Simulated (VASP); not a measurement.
# PbSe2 in VASP: single point with LDA

Aim: the single point of PbSe2 with LDA.

Everything below comes from runs of VASP 6.6.1. Logs are shortened: lines on timing, memory, paths and dates and some standing lists are left out, and cuts for length are marked.

### 1 The cell of the first run

The cell holds a sheet with vacuum, 9 atoms: a = 6.477 Å, b = 6.477 Å, c = 30.460 Å, α = 90.00°, β = 90.00°, γ = 60.00°.

### 2 Single point, LDA

INCAR reads:

```
PREC = Accurate
ENCUT = 520
EDIFF = 1E-6
ISMEAR = 1
SIGMA = 0.2
LREAL = False
LASPH = True
NELM = 100
ALGO = Normal
ISIF = 2
LWAVE = False
LCHARG = False
LDIPOL = True
IDIPOL = 3
DIPOL = 0.5 0.5 0.672
GGA = CA
NBANDS = 49
```

KPOINTS reads:

```
regular mesh
0
Gamma
  6 6 1
```

POSCAR reads:

```
PbSe2
1.0
    0.0000000000     -6.4770138662      0.0000000000
   -5.6092585488     -3.2385069331      0.0000000000
    0.0000000000      0.0000000000    -30.4600000000
Pb Se
3 6
Direct
    0.3333333333      0.6666666667      0.6717005264
    1.0000000000      0.3333333333      0.6483320588
    0.6666666667      1.0000000000      0.6950689940
    0.5549749966      0.2896349900      0.6130807292
    0.4887233468     -0.1116916701      0.6130807292
    0.9563016566      0.8220566801      0.6130807292
    0.7103650100      0.4450250034      0.7303203236
    0.1779433199      0.0436983434      0.7303203236
    1.1116916701      0.5112766532      0.7303203236
```

Potentials or basis: VASP PAW LDA potentials, release 64 (Pb_d, Se).

On the command line:

```sh
> cat potpaw_LDA.64/Pb_d/POTCAR potpaw_LDA.64/Se/POTCAR > POTCAR
> mpirun -np 1 vasp_std > vasp.out
```

OUTCAR:

```text
PREC = Accurate
   ENCUT = 520
   EDIFF = 1E-6
   ISMEAR = 1
   LREAL = False
   LASPH = True
   NELM = 100
   ISIF = 2
   GGA = CA

 ion  position               nearest neighbor table
   1  0.333  0.667  0.672-   9 2.78   5 2.78   6 2.78   7 2.78   8 2.78   4 2.78   3 3.81   2 3.81
                             2 3.81   2 3.81   3 3.81   3 3.81
   2  0.000  0.333  0.648-   8 2.99   7 2.99   9 2.99   4 3.22   5 3.22   6 3.22   1 3.81   1 3.81
                             1 3.81   3 4.00   3 4.00   3 4.00
   3  0.667  0.000  0.695-   6 2.99   5 2.99   4 2.99   7 3.22   8 3.22   9 3.22   1 3.81   1 3.81
                             1 3.81   2 4.00   2 4.00   2 4.00
   4  0.555  0.290  0.613-   1 2.78   3 2.99   2 3.22
   5  0.489  0.888  0.613-   1 2.78   3 2.99   2 3.22
   6  0.956  0.822  0.613-   1 2.78   3 2.99   2 3.22
   7  0.710  0.445  0.730-   1 2.78   2 2.99   3 3.22
   8  0.178  0.044  0.730-   1 2.78   2 2.99   3 3.22
   9  0.112  0.511  0.730-   1 2.78   2 2.99   3 3.22

  LATTYP: Found a hexagonal cell.
 ALAT       =     6.4770138662
 C/A-ratio  =     4.7027844357

  Lattice vectors:

 A1 = (   5.6092585488,   3.2385069331,   0.0000000000)
 A2 = (   0.0000000000,  -6.4770138662,   0.0000000000)
 A3 = (   0.0000000000,   0.0000000000, -30.4600000000)

Analysis of symmetry for initial positions (statically):
=====================================================================
 Subroutine PRICEL returns:
 Original cell was already a primitive cell.

 Routine SETGRP: Setting up the symmetry group for a
 hexagonal supercell.

 Subroutine GETGRP returns: Found  6 space group operations
 (whereof  1 operations were pure point group operations)
 out of a pool of 24 trial point group operations.

The static configuration has the point symmetry C_1 .
 The point group associated with its full space group is D_3 .

Analysis of symmetry for dynamics (positions and initial velocities):
=====================================================================
 Subroutine PRICEL returns:
 Original cell was already a primitive cell.

 Routine SETGRP: Setting up the symmetry group for a
 hexagonal supercell.

 Subroutine GETGRP returns: Found  6 space group operations
 (whereof  1 operations were pure point group operations)
 out of a pool of 24 trial point group operations.

The dynamic configuration has the point symmetry C_1 .
 The point group associated with its full space group is D_3 .

 Subroutine INISYM returns: Found  6 space group operations
 (whereof  1 operations are pure point group operations),
 and found     1 'primitive' translations

[... 105 lines left out ...]
   ISMEAR =     1;   SIGMA  =   0.20  broadening in eV -4-tet -1-fermi 0-gaus
   EFERMI_NEDOS =   21; number of points for ismear=-14 and -15
   IALGO  =     38    algorithm
   IMIX   =      4    mixing-type and parameters
     AMIX     =   0.40;   BMIX     =  1.00
     AMIX_MAG =   1.60;   BMIX_MAG =  1.00
  volume/ion in A,a.u.               =     122.96       829.78
  Fermi-wavevector in a.u.,A,eV,Ry     =   0.676243  1.277915  6.222012  0.457305
  Thomas-Fermi vector in A             =   1.753498
   LORBIT       =      0    0 simple, 1 ext, 2 COOP (PROOUT), +10 PAW based schemes
   GGA     = CA    functional components
   LHFCALC =     F    Hartree Fock is set to
   AEXX    =    0.0000 exact exchange contribution
   IVDW    =     0    specifies the selected vdW correction
   LEPSILON=     F    determine dielectric tensor
   LRPA    =     F    only Hartree local field effects (RPA)
 non-spin polarized calculation
 Methfessel and Paxton  Order N= 1 SIGMA  =   0.20
  energy-cutoff  :      520.00
  volume of cell :     1106.65
 maximum number of plane-waves:     29856
   NGX = 25   NGY = 25   NGZ =113

 dipolmoment           0.000000      0.000000      0.000005 electrons x Angstroem

 number of electron      77.9999984 magnetization

 dipolmoment           0.000000      0.000000     -0.000004 electrons x Angstroem

 Free energy of the ion-electron system (eV)
  ---------------------------------------------------
  ext. energy  EPLUGINS =         0.00000000
  ---------------------------------------------------
  free energy    TOTEN  =       -36.47707573 eV

  energy without entropy =      -36.47512317  energy(sigma->0) =      -36.47642487

 E-fermi :  -3.1795     XC(G=0):  -2.4926

 val. band max:       -3.2230940862   @ k =   0.5000   0.1667   0.0000
 cond. band min:      -3.0175963052   @ k =   0.3333   0.1667   0.0000
 fundamental gap:      0.2054977811
 Fermi energy:        -3.1795196619

 k-point     1 :       0.0000    0.0000    0.0000
  band No.  band energies     occupation
      1     -20.2723      2.00000
      2     -20.2723      2.00000
      3     -20.2459      2.00000
      4     -20.2450      2.00000
      5     -20.2450      2.00000
      6     -20.2142      2.00000
[... 353 lines left out ...]
     48      -0.1699     -0.00000
     49       1.0827      0.00000

------------------------ aborting loop because EDIFF is reached ----------------------------------------

 vacuum level on the upper side and lower side of the slab       (xc-potential included)        -0.005        -0.005

  FORCE on cell =-STRESS in cart. coord.  units (eV):
  Direction    XX          YY          ZZ          XY          YZ          ZX
  --------------------------------------------------------------------------------------
  -------------------------------------------------------------------------------------
  Total        0.1960430      0.1960430      0.1051322      0.0000000      0.0000000      0.0000000
  in kB        0.2838257      0.2838257      0.1522076      0.0000000      0.0000000      0.0000000
  external PRESSURE =       0.2399530 kB  Pullay stress =       0.0000000 kB

 VOLUME and BASIS-vectors are now :
 -----------------------------------------------------------------------------
  energy-cutoff  :      520.00
  volume of cell :     1106.65
      direct lattice vectors                 reciprocal lattice vectors
     0.000000000 -6.477013866  0.000000000     0.089138341 -0.154392135  0.000000000
    -5.609258549 -3.238506933  0.000000000    -0.178276682  0.000000000  0.000000000
     0.000000000  0.000000000-30.460000000     0.000000000  0.000000000 -0.032829941

 POSITION                                       TOTAL-FORCE (eV/Angst)
 -----------------------------------------------------------------------------------
     -3.73951     -4.31801    -20.46000         0.000000      0.000000      0.000000
     -1.86975     -1.07950    -19.74819         0.000000      0.000000      0.019906
      0.00000     -4.31801    -21.17180         0.000000      0.000000     -0.019906
     -1.62464     -4.53257    -18.67444        -0.015184     -0.001145      0.011772
     -4.98275     -6.04226    -18.67444         0.006600      0.013722      0.011772
     -4.61113     -8.85622    -18.67444         0.008583     -0.012577      0.011772
     -2.49626     -6.04226    -22.24556        -0.006600      0.013722     -0.011772
     -0.24512     -1.29406    -22.24556         0.015184     -0.001145     -0.011772
     -2.86788     -2.37920    -22.24556        -0.008583     -0.012577     -0.011772
 -----------------------------------------------------------------------------------
    total drift:                                0.000001     -0.000000     -0.000040

  FREE ENERGIE OF THE ION-ELECTRON SYSTEM (eV)
  ---------------------------------------------------
  free  energy   TOTEN  =       -36.4770757251 eV

  energy  without entropy=      -36.4751231676  energy(sigma->0) =      -36.47642487

 vacuum level on the upper side and lower side of the slab         2.184         2.184
```

OSZICAR:

```text
N       E                     dE             d eps       ncg     rms          rms(c)
DAV:   1     0.732509039184E+03    0.73251E+03   -0.27632E+04   814   0.116E+03
DAV:   2     0.657907631259E+02   -0.66672E+03   -0.65265E+03   931   0.300E+02
DAV:   3    -0.323218127584E+02   -0.98113E+02   -0.97006E+02   900   0.143E+02
[... 15 lines left out ...]
DAV:  19    -0.364770672707E+02   -0.45979E-05   -0.21529E-07   509   0.365E-03    0.624E-04
DAV:  20    -0.364770721202E+02   -0.48495E-05   -0.19354E-07   464   0.180E-03    0.411E-04
DAV:  21    -0.364770732650E+02   -0.11448E-05   -0.51597E-08   442   0.142E-03    0.317E-04
DAV:  22    -0.364770754429E+02   -0.21779E-05   -0.70504E-08   452   0.128E-03    0.274E-04
DAV:  23    -0.364770757251E+02   -0.28219E-06   -0.14347E-08   443   0.932E-04
   1 F= -.36477076E+02 E0= -.36476425E+02  d E =-.195256E-02
```

stdout:

```text
POSCAR found type information on POSCAR PbSe
 POSCAR found :  2 types and       9 ions
 scaLAPACK will be used
 LDA part: xc-table for (Slater(with rela. corr.)+CA(PZ))
 , standard interpolation
 POSCAR, INCAR and KPOINTS ok, starting setup
 FFT: planning ... GRIDC
 FFT: planning ... GRID_SOFT
 FFT: planning ... GRID
 WAVECAR not read
 entering main loop
```

Wall time 14 min (1 thread of AMD EPYC 9R45 (Zen 5), shared host); peak memory 0.81 GiB.

What came out:

```
Free energy            : -36.4771 eV
Largest force          : 0.020 eV/Å
Band gap on the k mesh : zero (band 39 reaches -2.88 eV, above the bottom of band 40 at -3.44 eV)
```

Forces in eV/Å, atoms in the order of the input:
```
Pb   0.000  0.000  0.000
Pb   0.000  0.000  0.020
Pb   0.000  0.000 -0.020
Se  -0.015 -0.001  0.012
Se   0.007  0.014  0.012
Se   0.009 -0.013  0.012
Se  -0.007  0.014 -0.012
Se   0.015 -0.001 -0.012
Se  -0.009 -0.013 -0.012
```

Levels at points of the mesh, in eV from the Fermi level:
```tsv
k point	band 37	band 38	band 39	band 40	band 41	band 42
(0.00, 0.00, 0.00)	0.20	0.28	0.28	0.36	0.99	0.99
(0.50, 0.00, 0.00)	-1.11	-0.86	-0.79	0.31	0.55	1.05
```

Caveat: spin-orbit coupling is left out, which moves the levels of the heavy elements.
